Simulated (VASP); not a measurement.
Input for VASP

**INCAR**
```
SYSTEM = BAs
PREC = Accurate
ENCUT = 520
EDIFF = 1E-6
NELM = 100
ALGO = Normal
LREAL = .FALSE.
LASPH = .TRUE.
ISMEAR = 0
SIGMA = 0.05
GGA = PE
LMAXMIX = 4
LWAVE = .FALSE.
LCHARG = .FALSE.
ISIF = 2
```

POSCAR:
```
BAs
1
    0.0000000000     2.3900000000     2.3900000000
    2.3900000000     0.0000000000     2.3900000000
    2.3900000000     2.3900000000     0.0000000000
B As
1 1
Cartesian
  0.0000000000   0.0000000000   0.0000000000
  0.2500000000   0.2500000000   0.2500000000
```

File KPOINTS:
```
Automatic mesh
0
Gamma
7 7 7
0 0 0
```

POTCAR, in this order: B As (PBE.64 set). Program: vasp_std.

Output of the run:

### standard output
```
 POSCAR found type information on POSCAR B As
 POSCAR found :  2 types and       2 ions
 Reading from existing POTCAR
 Reading from existing POTCAR
 LDA part: xc-table for (Slater+PW92), standard interpolation

 -----------------------------------------------------------------------------
|                                                                             |
|           W    W    AA    RRRRR   N    N  II  N    N   GGGG   !!!           |
|           W    W   A  A   R    R  NN   N  II  NN   N  G    G  !!!           |
|           W    W  A    A  R    R  N N  N  II  N N  N  G       !!!           |
|           W WW W  AAAAAA  RRRRR   N  N N  II  N  N N  G  GGG   !            |
|           WW  WW  A    A  R   R   N   NN  II  N   NN  G    G                |
|           W    W  A    A  R    R  N    N  II  N    N   GGGG   !!!           |
|                                                                             |
|     The distance between some ions is very small. Please check the          |
|     nearest-neighbor list in the OUTCAR file.                               |
|     I HOPE YOU KNOW WHAT YOU ARE DOING!                                     |
|                                                                             |
 -----------------------------------------------------------------------------

 POSCAR, INCAR and KPOINTS ok, starting setup
 WAVECAR not read
 entering main loop
       N       E                     dE             d eps       ncg     rms          rms(c)
DAV:   1     0.297593986956E+03    0.29759E+03   -0.48855E+03   704   0.928E+02
DAV:   2     0.242660962627E+03   -0.54933E+02   -0.54734E+02   928   0.178E+02
DAV:   3     0.241209608579E+03   -0.14514E+01   -0.14514E+01   896   0.362E+01
DAV:   4     0.241206420234E+03   -0.31883E-02   -0.31883E-02  1064   0.189E+00
DAV:   5     0.241206418966E+03   -0.12676E-05   -0.12676E-05   936   0.294E-02    0.436E+02
DAV:   6     0.258875098601E+03    0.17669E+02   -0.67368E+01   720   0.655E+01    0.884E+01
DAV:   7     0.259466070133E+03    0.59097E+00   -0.31317E+00   808   0.134E+01    0.129E+01
DAV:   8     0.259496638590E+03    0.30568E-01   -0.78872E-02   856   0.301E+00    0.279E+00
DAV:   9     0.259494151821E+03   -0.24868E-02   -0.47422E-03   976   0.755E-01    0.616E-01
DAV:  10     0.259493632613E+03   -0.51921E-03   -0.14709E-03   800   0.295E-01    0.123E-01
DAV:  11     0.259493631741E+03   -0.87178E-06   -0.40365E-05   944   0.524E-02    0.231E-02
DAV:  12     0.259493617777E+03   -0.13964E-04   -0.24909E-05   792   0.430E-02    0.359E-02
DAV:  13     0.259493617599E+03   -0.17879E-06   -0.23040E-07   848   0.448E-03
   1 F= 0.25949362E+03 E0= 0.25949362E+03  d E =-.496613E-13
```

File OUTCAR:
```
------------------------ aborting loop because EDIFF is reached ----------------------------------------
  FORCE on cell =-STRESS in cart. coord.  units (eV):
  Direction    XX          YY          ZZ          XY          YZ          ZX
  --------------------------------------------------------------------------------------
  Total      155.8676783    155.8676783    155.8676783    153.2980034    153.2980034    153.2980034
  in kB     9146.2475230   9146.2475230   9146.2475230   8995.4601177   8995.4601177   8995.4601177
  external PRESSURE =    9146.2475230 kB  Pullay stress =       0.0000000 kB
  volume of cell :       27.30
      direct lattice vectors                 reciprocal lattice vectors
     0.000000000  2.390000000  2.390000000    -0.209205021  0.209205021  0.209205021
     2.390000000  0.000000000  2.390000000     0.209205021 -0.209205021  0.209205021
     2.390000000  2.390000000  0.000000000     0.209205021  0.209205021 -0.209205021
  FREE ENERGIE OF THE ION-ELECTRON SYSTEM (eV)
  ---------------------------------------------------
  free  energy   TOTEN  =       259.4936175985 eV

  energy  without entropy=      259.4936175985  energy(sigma->0) =      259.49361760
```
(Selected blocks of OUTCAR.)

Question: Read the log: what went wrong, and how is it fixed?

Answer: The cause: fractional coordinates stand under the word Cartesian. The run ends without an error. Against the sound run, the energy per atom (σ→0) rises by 135.447 eV/atom; the pressure increases by 911.47 GPa; the band gap increases by 5.31 eV. To mend it, correct POSCAR.
File POSCAR:
```
BAs
1
    0.0000000000     2.3900000000     2.3900000000
    2.3900000000     0.0000000000     2.3900000000
    2.3900000000     2.3900000000     0.0000000000
B As
1 1
Direct
  0.0000000000   0.0000000000   0.0000000000
  0.2500000000   0.2500000000   0.2500000000
```
The mended run (PBE GGA, plane waves, VASP's PBE PAW potentials (set 64)) converges, and its OSZICAR ends with
```
   1 F= -.11400988E+02 E0= -.11400988E+02  d E =-.101192E-11
```

The compound is BAs in the zinc blende structure. The cell was not relaxed at this level, atoms are displaced from their ideal sites.
